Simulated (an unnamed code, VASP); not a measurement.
## Be2Sn: VASP beside the unnamed code

One calculation is typed for both programs; each brings its own data sets. How far apart do they land? The cell is generated by rule, not measured, and may not be a known phase. The two relaxations start from unlike cells of this crystal (the structure described is the unnamed code's start), so only their ends are compared.

Method: plane waves, with VASP 6.6.1 beside it; PBEsol, in the unnamed code.

The structure was built from a prototype and need not be the compound's stable phase.

## Step 1: Set-up

It takes space group R32 (No. 155, trigonal). The conventional cell has a = 7.616 Å, b = 7.616 Å, c = 9.328 Å, α = 90.00°, β = 90.00°, γ = 120.00°. Nearest to Sn lie 4 Be at 2.33 to 2.41 Å. Be has 2 Sn at 2.41 Å nearest. Nearest to Be lie 2 Sn at 2.33 Å. Farther neighbours are not listed.

Coordinates:

```
Sn Be
1.0
     5.38552    0.00000    0.00000
     0.00000    5.38552    0.00000
     0.00000    0.00000    5.38552
Sn Be
2 4
Direct
  0.00000 0.00000 0.00000
  0.50000 0.50000 0.50000
  0.32878 0.17122 0.25000
  0.75000 0.75000 0.25000
  0.75000 0.32878 0.82878
  0.17122 0.75000 0.67122
```

## Step 2: VASP: relaxation of cell and atoms, PBEsol, pair 1

The relaxed volume is the usual yardstick between codes: in a stiff, nearly cubic crystal its relative difference is about their pressure difference at one cell divided by the bulk modulus.

Lines of VASP's logs that name or quote its potential files are left out.

INCAR reads:

```
SYSTEM = Be2Sn
PREC = Accurate
ENCUT = 600
EDIFF = 1E-07
NELM = 120
ISMEAR = 0
SIGMA = 0.01
LREAL = .FALSE.
ALGO = Normal
GGA = PS
NBANDS = 24
LORBIT = 11
LWAVE = .FALSE.
LCHARG = .FALSE.
ISIF = 3
IBRION = 2
NSW = 80
EDIFFG = -0.005
LASPH = .TRUE.
GGA_COMPAT = .FALSE.
NELMIN = 4
KPAR = 2
```

POSCAR reads:

```
Be2Sn
1.0
    4.7750539474     -0.2119657084      0.2119657084
   -0.2119657084      4.7750539474      0.2119657084
    0.2119657084      0.2119657084      4.7750539474
Sn Be
2 4
Direct
    0.0533494258      0.0533494258      0.9466505742
    0.4466505742      0.4466505742      0.5533494258
    0.4496213240      0.0503786760      0.2500000000
    0.7500000000      0.7500000000      0.2500000000
    0.7500000000      0.4496213240      0.9496213240
    0.0503786760      0.7500000000      0.5503786760
```

KPOINTS reads:

```
Automatic mesh
0
Gamma
6 6 6
0 0 0
```

The projector-augmented-wave data sets are Sn_d and Be (PBE family, release 64).

Run with:

```bash
mpirun -np 2 vasp_std
```

Numbers of over 12 decimals in the logs are rounded to 6 here.

The program printed:

```text
[banner, memory and clock lines left out]
running    2 mpi-ranks, on    1 nodes
 distrk:  each k-point on    1 cores,    2 groups
 distr:  one band on    1 cores,    1 groups

 POSCAR found type information on POSCAR SnBe
 POSCAR found :  2 types and       6 ions
|                                                                             |
|               ----> ADVICE to this user running VASP <----                  |
|                                                                             |
|     You enforced a specific xc type in the INCAR file but a different       |
|     [... a line on the potential file left out ...]
|     I HOPE YOU KNOW WHAT YOU ARE DOING!                                     |
|                                                                             |

 LDA part: xc-table for (Slater+PW92), standard interpolation
 POSCAR, INCAR and KPOINTS ok, starting setup
 FFT: planning ... GRIDC
 FFT: planning ... GRID_SOFT
 FFT: planning ... GRID
 WAVECAR not read
 entering main loop
       N       E                     dE             d eps       ncg     rms          rms(c)
DAV:   1     0.272918828254E+03    0.27292E+03   -0.17678E+04  1536   0.203E+03
DAV:   2     0.876729971874E+01   -0.26415E+03   -0.25935E+03  1544   0.474E+02
DAV:   3    -0.194501510600E+02   -0.28217E+02   -0.27843E+02  1960   0.144E+02
DAV:   4    -0.203099538964E+02   -0.85980E+00   -0.85595E+00  1848   0.282E+01
DAV:   5    -0.203375387972E+02   -0.27585E-01   -0.27584E-01  2352   0.497E+00    0.441E+00
DAV:   6    -0.197034328592E+02    0.63411E+00   -0.17201E+00  1936   0.854E+00    0.235E+00
DAV:   7    -0.196710291746E+02    0.32404E-01   -0.33027E-01  2072   0.296E+00    0.101E+00
DAV:   8    -0.196573992251E+02    0.13630E-01   -0.33068E-02  2096   0.104E+00    0.212E-01
DAV:   9    -0.196563901288E+02    0.10091E-02   -0.80442E-03  1928   0.531E-01    0.691E-02
DAV:  10    -0.196565128443E+02   -0.12272E-03   -0.85742E-04  2104   0.168E-01    0.481E-02
DAV:  11    -0.196565230460E+02   -0.10202E-04   -0.75528E-05  1968   0.677E-02    0.619E-03
DAV:  12    -0.196565221230E+02    0.92294E-06   -0.90661E-06  1896   0.254E-02    0.519E-03
DAV:  13    -0.196565218648E+02    0.25824E-06   -0.55993E-07  1632   0.521E-03    0.792E-04
DAV:  14    -0.196565218501E+02    0.14662E-07   -0.85557E-08  1280   0.227E-03
   1 F= -.19656522E+02 E0= -.19656443E+02  d E =-.196565E+02
 curvature:   0.00 expect dE= 0.000E+00 dE for cont linesearch  0.000E+00
 trial: gam= 0.00000 g(F)=  0.318E-05 g(S)=  0.277E-04 ort = 0.000E+00 (trialstep = 0.100E+01)
 search vector abs. value=  0.309E-04
 bond charge predicted
       N       E                     dE             d eps       ncg     rms          rms(c)
DAV:   1    -0.196567418219E+02   -0.21996E-03   -0.45192E-03  1896   0.949E-01    0.747E-02
DAV:   2    -0.196565796175E+02    0.16220E-03   -0.33441E-04  1872   0.264E-01    0.341E-02
DAV:   3    -0.196565422154E+02    0.37402E-04   -0.10942E-04  2088   0.140E-01    0.592E-03
DAV:   4    -0.196565388839E+02    0.33316E-05   -0.54750E-06  1944   0.209E-02    0.245E-03
DAV:   5    -0.196565380434E+02    0.84044E-06   -0.38841E-07  1920   0.464E-03    0.898E-04
DAV:   6    -0.196565376280E+02    0.41536E-06   -0.14802E-07  1080   0.523E-03    0.332E-04
DAV:   7    -0.196565375723E+02    0.55753E-07   -0.32578E-08  1024   0.226E-03
   2 F= -.19656538E+02 E0= -.19656459E+02  d E =-.157221E-04
 trial-energy change:   -0.000016  1 .order   -0.000016   -0.000031   -0.000001
 step:   1.0289(harm=  1.0289)  dis= 0.00016  next Energy=   -19.656538 (dE=-0.159E-04)
 reached required accuracy - stopping structural energy minimisation
```

From OUTCAR (step 2):

```text
ion  position               nearest neighbor table
   1  0.053  0.053  0.947-   4 2.29   3 2.49   5 2.49   6 2.49   2 2.96
   2  0.447  0.447  0.553-   4 2.29   3 2.49   5 2.49   6 2.49   1 2.96
   3  0.450  0.050  0.250-   4 2.12   2 2.49   1 2.49
   4  0.750  0.750  0.250-   3 2.12   5 2.12   6 2.12   2 2.29   1 2.29
   5  0.750  0.450  0.950-   4 2.12   2 2.49   1 2.49
   6  0.050  0.750  0.550-   4 2.12   2 2.49   1 2.49

  LATTYP: Found a trigonal (rhomboedric) cell.
 ALAT       =     4.7844539003
 COS(alpha) =    -0.0864691800

 Subroutine GETGRP returns: Found  6 space group operations
 (whereof  3 operations were pure point group operations)

The static configuration has the point symmetry C_3 .
 The point group associated with its full space group is D_3 .

 Found     32 irreducible k-points:

   k-points           NKPTS =     32   k-points in BZ     NKDIM =     32   number of bands    NBANDS=     24

   dimension x,y,z NGX =    40 NGY =   40 NGZ =   40
   dimension x,y,z NGXF=    80 NGYF=   80 NGZF=   80

   ENCUT  =  600.0 eV  44.10 Ry    6.64 a.u.   9.56  9.56  9.56*2*pi/ulx,y,z

   NELECT =      36.0000    total number of electrons

 k-points in reciprocal lattice and weights: Automatic mesh
   0.00000000  0.00000000  0.00000000       0.005
   0.16666667 -0.00000000  0.00000000       0.028
   0.33333333  0.00000000 -0.00000000       0.028
   0.50000000  0.00000000  0.00000000       0.014
   0.16666667  0.16666667  0.00000000       0.028
   0.33333333  0.16666667  0.00000000       0.056
   0.50000000  0.16666667  0.00000000       0.056
  -0.33333333  0.16666667 -0.00000000       0.056
  -0.16666667  0.16666667  0.00000000       0.028
[...]
-0.33333333 -0.33333333  0.33333333       0.009
   0.50000000  0.50000000  0.50000000       0.005

 average (electrostatic) potential at core
       1-101.4114       2-101.4114       3 -35.2361       4 -34.7320       5 -35.2361
       6 -35.2361

 E-fermi :   4.9244

 k-point     1 :       0.0000    0.0000    0.0000
  band No.  band energies     occupation
    ...
     15       1.9334      2.00000
     16       3.7400      2.00000
     17       3.7400      2.00000
     18       4.6512      2.00000
     19       4.6512      2.00000
     20       6.6233      0.00000
     21       7.2219      0.00000
     22       8.3184      0.00000
     23       8.3184      0.00000
     24       8.5748      0.00000

 k-point     2 :       0.1667   -0.0000    0.0000
  band No.  band energies     occupation
    ...
     15       2.4746      2.00000
     16       3.5318      2.00000
     17       3.9706      2.00000
     18       4.4226      2.00000
     19       4.8079      2.00000
     20       5.6739      0.00000
     21       7.1769      0.00000
     22       7.7616      0.00000
     23       8.6710      0.00000
     24       9.1857      0.00000

 k-point     3 :       0.3333    0.0000   -0.0000
  band No.  band energies     occupation
    ...
     15       2.8270      2.00000
     16       2.9112      2.00000
     17       3.8790      2.00000
     18       4.0533      2.00000
     19       4.3097      2.00000
     20       5.7209      0.00000
     21       6.5287      0.00000
     22       8.3636      0.00000
     23       8.8498      0.00000
     24       9.8004      0.00000

  Total        0.0001688      0.0001688      0.0001688     -0.0036070      0.0036070      0.0036070
  in kB        0.0024974      0.0024974      0.0024974     -0.0533608      0.0533608      0.0533608
  external PRESSURE =       0.0024974 kB  Pullay stress =       0.0000000 kB

  energy-cutoff  :      600.00
  volume of cell :      108.30
      direct lattice vectors                 reciprocal lattice vectors
     4.776309537 -0.211837725  0.211837725     0.210232137  0.009756901 -0.009756901
    -0.211837725  4.776309537  0.211837725     0.009756901  0.210232137 -0.009756901
     0.211837725  0.211837725  4.776309537    -0.009756901 -0.009756901  0.210232137

 POSITION                                       TOTAL-FORCE (eV/Angst)
 -----------------------------------------------------------------------------------
      0.44406      0.44406      4.54408        -0.000976     -0.000976      0.000976
      2.15593      2.15593      2.83222         0.000976      0.000976     -0.000976
      2.18998      0.19818      1.30000         0.001781     -0.001781     -0.000000
      3.47631      3.47631      1.51183         0.000000      0.000000     -0.000000
      3.68815      2.18998      4.78997         0.000000      0.001781      0.001781
      0.19818      3.68815      2.79817        -0.001781      0.000000     -0.001781
 -----------------------------------------------------------------------------------
    total drift:                                0.000000     -0.000000      0.000000

  FREE ENERGIE OF THE ION-ELECTRON SYSTEM (eV)
  ---------------------------------------------------
  free  energy   TOTEN  =       -19.6565375723 eV

  energy  without entropy=      -19.6563801217  energy(sigma->0) =      -19.65645885

 reached required accuracy - stopping structural energy minimisation

 total charge
# of ion       s       p       d       tot
------------------------------------------
    1        1.180   1.246   9.988  12.414
    2        1.180   1.246   9.988  12.414
    3        0.419   0.481   0.000   0.900
    4        0.503   0.647   0.000   1.150
    5        0.419   0.481   0.000   0.900
    6        0.419   0.481   0.000   0.900
--------------------------------------------------
tot          4.119   4.583  19.976  28.677

[... 3 further parts left out ...]
```

CONTCAR:

```
Be2Sn
   1.00000000000000
     4.7763095374129119   -0.2118377247341617    0.2118377247341617
    -0.2118377247341617    4.7763095374129119    0.2118377247341617
     0.2118377247341617    0.2118377247341617    4.7763095374129119
  Sn              Be
     2     4
Direct
     0.0533529679085428    0.0533529679085428    0.9466470320914572
     0.4466470320914572    0.4466470320914572    0.5533529679085428
     0.4496532209732169    0.0503467790267831    0.2500000000000000
     0.7500000000000000    0.7500000000000000    0.2500000000000000
     0.7500000000000000    0.4496532209732169    0.9496532209732169
     0.0503467790267831    0.7500000000000000    0.5503467790267831
```

The run keeps the 6 symmetry operations of its start, so it cannot find a distortion of lower symmetry.

## Step 3: unnamed code: relaxation of cell and atoms, PBEsol, pair 1

The unnamed code runs on its default PAW (the set named soft_2) files.

Its own start cell and the same functional and mesh now go to the unnamed code, which takes its cutoff from its data sets.

input.yaml reads:

```yaml
crystal:
  lattice:
    - [5.38552, 0.0, 0.0]
    - [0.0, 5.38552, 0.0]
    - [0.0, 0.0, 5.38552]
  atoms:
    - { symbol: Sn, position: [0.0, 0.0, 0.0] }
    - { symbol: Sn, position: [0.5, 0.5, 0.5] }
    - { symbol: Be, position: [0.3287786637, 0.1712213363, 0.25] }
    - { symbol: Be, position: [0.75, 0.75, 0.25] }
    - { symbol: Be, position: [0.75, 0.3287786637, 0.8287786637] }
    - { symbol: Be, position: [0.1712213363, 0.75, 0.6712213363] }
kpoints:
  mp_grid: { grid: [6, 6, 6] }
hamiltonian:
  xc: pbesol
scf:
  occupations: { method: fixed }
output:
  forces: true
  stress: true
  eigenvalues: true
  write_density: true
  write_potential: true
  elf: true
  volumetric_format: npy
relax:
  adjacent_minimum: "off"
  f_tol: 0.002
  max_steps: 120
  cell: { stress_tol: 0.03 }
```

Run with:

```bash
dft run input.yaml --threads 8 --pin off --max-ram 14336MiB --backend cpu --events-out ev --progress --plain --runs-dir out
```

The program printed:

```text
Engine: dft, aarch64-unknown-linux-gnu
Pseudopotentials: kind: paw
Pseudopotential: Sn, paw, valence charge 14, recommended cutoff 420 eV (normal), Sn.paw
Pseudopotential: Be, paw, valence charge 2, recommended cutoff 420 eV (normal), Be.paw
Functional definition: PBEsol
  exchange = pbesol_x
  correlation = pbesol_c
Crystal: 6 atoms, lattice volume = 156.201 Å³
Basis set: ecut = 420 eV, 2969 PW (Γ), exchange–correlation on 72×72×72 points (8 copies of the dense FFT grid, shifted against one another)
Bands: 24, of which v1, the nominal top of the filled ones, is band 18 counted from 1 (17 counted from 0)
Symmetry: 6 space group operations
Space group: R32 (ITA 155), of the structure as read, at distance tolerance 5.4e-5 Å
k-points: 32 of 216 (time reversal used)
Non-local potential: Sn, projectors of the file, l = 0: 2, l = 1: 2, l = 2: 2, l = 3: 2
Non-local potential: Be, projectors of the file, l = 0: 2, l = 1: 2, l = 2: 1
PAW form: soft (Blöchl's): semilocal exchange-correlation on the pseudo side does not see the compensation charge
PAW frozen core: Sn, regenerated for the run's functional, and the local potential with it (the file was generated under x = pbe(κ = 0.804, μ = 0.219515), c = pbe(β = 0.066725))
PAW frozen core: Be, regenerated for the run's functional, and the local potential with it (the file was generated under x = pbe(κ = 0.804, μ = 0.219515), c = pbe(β = 0.066725))
PAW one-centre angular grid: Sn, 590 points (default); XC on 64 Gauss nodes
PAW one-centre angular grid: Be, 110 points (default); XC on 64 Gauss nodes
Initial density: superposition of atomic densities (neutral atoms: chi_scale 0, normalization atom), corrected by the library's trained network
Initial wavefunctions: pseudopotential atomic-orbital guess
Functional: x = pbesol(κ = 0.804, μ = 0.123457), c = pbesol(β = 0.046)
SCF iter   1: F=—  HF=-12254.037134 eV  |F-HF|=—  |Δ(HF+E_count)|=         —  Δρ=3.10e-3  dr2=3.00e-2  ethr=1.77e-3  ⟨swp⟩=5.4  Hψ=3581  notcnv=0  defer=117
preconditioner: auto → Resta (q_TF=auto, 2.136 Å⁻¹)  ε∞=5.6  [insulator: Δε(μ)=0.112 eV  Ē_g=5.562 eV  n_scr=26 (ndim 8)  ℏωp=11.9 eV  f_vac=0.000  ε∞_Penn≈5.6]
SCF iter   2: F=—  HF=-12254.025300 eV  |F-HF|=—  |Δ(HF+E_count)|=   1.18e-2  Δρ=1.82e-3  dr2=9.23e-3  ethr=8.34e-5  ⟨swp⟩=2.2  Hψ=1246  notcnv=0  defer=127
SCF iter   3: F=—  HF=-12254.022891 eV  |F-HF|=—  |Δ(HF+E_count)|=   2.41e-3  Δρ=7.79e-4  dr2=7.34e-4  ethr=2.56e-5  ⟨swp⟩=2.0  Hψ=1359  notcnv=0  defer=127
SCF iter   4: F=—  HF=-12254.022569 eV  |F-HF|=—  |Δ(HF+E_count)|=   3.22e-4  Δρ=3.14e-4  dr2=1.24e-4  ethr=2.04e-6  ⟨swp⟩=2.0  Hψ=1266  notcnv=0  defer=127
SCF iter   5: F=—  HF=-12254.022588 eV  |F-HF|=—  |Δ(HF+E_count)|=   1.92e-5  Δρ=1.43e-4  dr2=2.71e-5  ethr=3.46e-7  ⟨swp⟩=2.0  Hψ=1293  notcnv=0  defer=73
SCF iter   6: F=—  HF=-12254.022789 eV  |F-HF|=—  |Δ(HF+E_count)|=   2.00e-4  Δρ=4.58e-5  dr2=2.93e-6  ethr=7.54e-8  ⟨swp⟩=2.0  Hψ=1101  notcnv=0  defer=58
SCF iter   7: F=-12254.022788 eV  HF=-12254.022788 eV  |F-HF|=5.09e-9  |Δ(HF+E_count)|=   9.74e-7  Δρ=4.56e-6  dr2=2.33e-8  ethr=2.78e-10  ⟨swp⟩=14.8  Hψ=7160  notcnv=0
SCF 1 converged in 7 iterations: F = -12254.022788 eV  dr2 = 2.33e-8
  greatest PAW one-centre occupation: 0.990 electrons in one spin orbital (limit 2), on the Sn atom at site 0 (counted from 0), in its partial waves of l = 2
relax step   1: F+E_penalty+E_count = -12254.02278755 eV  Δ(F+E_penalty+E_count) = +0.000e0 eV  max|allowed force component| = 1.823e-1 eV/Å  Δτ_max = 0.0000 Å  P = -2.500 GPa  Ω = 156.201 Å³  (7 SCF iters, dr2 threshold 1.00e-7 eV, accepted)
[...]
relax step  10: F+E_penalty+E_count = -12255.89437107 eV  Δ(F+E_penalty+E_count) = -1.599e-3 eV  max|allowed force component| = 6.362e-3 eV/Å  Δτ_max = 0.0114 Å  P = +0.092 GPa  Ω = 109.829 Å³  energy of the carried Pulay correction = +4.572e-3 eV  (5 SCF iters, dr2 threshold 6.00e-7 eV, accepted)
[...]
relax step  11: F+E_penalty+E_count = -12255.89446471 eV  Δ(F+E_penalty+E_count) = -9.364e-5 eV  max|allowed force component| = 1.898e-3 eV/Å  Δτ_max = 0.0052 Å  P = +0.006 GPa  Ω = 110.064 Å³  energy of the carried Pulay correction = +4.545e-3 eV  (5 SCF iters, dr2 threshold 3.73e-8 eV, accepted)
[...]
relax step  12: F+E_penalty+E_count = -12255.89238734 eV  Δ(F+E_penalty+E_count) = +2.077e-3 eV  max|allowed force component| = 1.928e-3 eV/Å  Δτ_max = 0.0000 Å  P = -0.008 GPa  Ω = 110.064 Å³  stress off target by 1.71e-2 GPa  SCF on the basis re-selected at this cell (its energy is not comparable with the rows above)  (6 SCF iters)
basis re-selected at this cell: Δ(F+E_penalty+E_count) = +2.077e-3 eV, ΔP = -0.014 GPa vs the last step (what re-selecting the basis moved, of the pressure what is left beyond the Pulay correction that the steps carried, after the strain that the cell walked since its last selection, with what the two solves' SCF thresholds leave and, on support functions, any second-order correction that the steps lacked; it is no m [...]
SCF converged after 6 iterations
Free energy (F): -12255.892387 eV
Harris-Foulkes:  -12255.892387 eV  (|F-HF|=0.00e0)
Internal energy: -12255.892387 eV  (E = F + TS)
E sigma→0 (E₀):  -12255.892387 eV
Fermi energy:    6.590921 eV
--- Per-component energies (eV) ---
  E_band       = -247.114846
  E_kinetic    = 445.914163
  E_local      = -2369.596396  (includes V_loc(G=0)·N_el)
  E_nonlocal   = -40.484421
  E_hartree    = 1352.197810
  E_xc         = -830.520378
  E_vxc        = -269.020616  (∫ρ·V_xc dr)
  E_paw        = -8361.154379  (= ΣΔE_a)
  E_vpaw       = -718.323168  (= ΣTr[D̂ρ^β])
  E_aug_tail   = -0.000003  (compensation charges beyond the density's cutoff)
  E_ewald      = -2452.856588
  E_core_change = 0.607805  (= ΣΔE_core)
  E_smearing   = -0.000000  (= −TS)
  E_closure    = 0.000000  (closes the sum)
  Σ components = -12255.892387   (vs F -12255.892387, Δ=0.00e0)
--- Forces (eV/Å), atoms counted from 1 ---
  atom   1  Sn     0.00192812     0.00192812    -0.00192812
  atom   2  Sn    -0.00192812    -0.00192812     0.00192812
  atom   3  Be     0.00012998    -0.00012998    -0.00000000
  atom   4  Be    -0.00000000     0.00000000     0.00000000
  atom   5  Be     0.00000000     0.00012998     0.00012998
  atom   6  Be    -0.00012998     0.00000000    -0.00012998
  max |Σ_I F_I| component: 4.86e-17 eV/Å
--- Stress (GPa, compression-positive) ---
       -0.008111      -0.004514       0.004514
       -0.004514      -0.008111       0.004514
        0.004514       0.004514      -0.008111
  P = ⅓ Tr σ = -0.0081 GPa (-0.081 kbar)
--- Band table (eV; the first three rows and the last of 32) ---
  k-point 0: bands = [... 14 lower, 3.4100, 5.1511, 5.1511, 6.4660, 6.4660, 7.5295, 9.1217, 9.5265, ... 2 higher]
  k-point 1: bands = [... 14 lower, 3.8823, 5.0148, 5.6912, 6.0901, 6.3404, 6.7813, 8.4633, 9.6861, ... 2 higher]
  k-point 2: bands = [... 14 lower, 4.3392, 4.4967, 5.3378, 5.5964, 5.7267, 7.1530, 7.8685, 10.2602, ... 2 higher]
  k-point 31: bands = [... 14 lower, 2.6471, 2.8150, 3.3086, 3.3086, 9.6274, 9.6274, 10.2747, 12.5550, ... 2 higher]
--- Relaxed structure (11 steps of the walk, 10 accepted, 1 SCFs on fresh bases) ---
  F+E_penalty+E_count = -12255.89238734 eV   max|allowed force component| = 1.928e-3 eV/Å   (the final SCF, on the basis selected at the relaxed cell)
  cell:  # Å, volume = 110.0642 Å³
    - [4.796394, -0.137884, 0.137884]
    - [-0.137884, 4.796394, 0.137884]
    - [0.137884, 0.137884, 4.796394]
  atoms:
    - { symbol: Sn, position: [0.042000, 0.042000, -0.042000] }
    - { symbol: Sn, position: [0.458000, 0.458000, 0.542000] }
    - { symbol: Be, position: [0.449578, 0.050422, 0.25] }
    - { symbol: Be, position: [0.75, 0.75, 0.250000] }
    - { symbol: Be, position: [0.75, 0.449578, 0.949578] }
    - { symbol: Be, position: [0.050422, 0.75, 0.550422] }
```

Wall time 21 s (8 threads of Arm Neoverse V2, shared host); peak memory 0.57 GiB.

Reading the cycles: dr2 is the Hartree energy of the density residual (eV), the measure of convergence; HF is the Harris–Foulkes estimate of the energy, which meets the free energy F at convergence.

## Step 4: Differences

Known differences besides the potentials themselves: fixed occupations in the unnamed code, narrow Gaussian smearing in VASP; the cutoff is 420 eV in the unnamed code and 600 eV in VASP; the unnamed code makes its cores anew for this functional, VASP keeps those of its PBE data sets; the unnamed code adds a Pulay correction to the stress that steers its cell, VASP none. Total energies have different zeros and are not compared.

Both answers:

```tsv
quantity	unnamed code	VASP	difference
volume (Å³)	110.06	108.30	+1.63 %
edge a after relaxation, in the typed setting (Å)	4.800	4.786	+0.31 %
```

(Continued in part 2 of 2.)

[Lines on the potential files, build, host, timing and source positions are cut from VASP's logs without a mark.]

[Logs are printed without paths, hosts, clocks, repeated set-up lines and the standing remarks that a program may print on its own settings, such as how far it seeks lower states.]

[Hosts, paths, dates, database ids (printed as entryN), source tags and the programs' standing remarks are cut or masked in the printed files.]

[VASP runs that did not converge can be left out without a line of their own.]
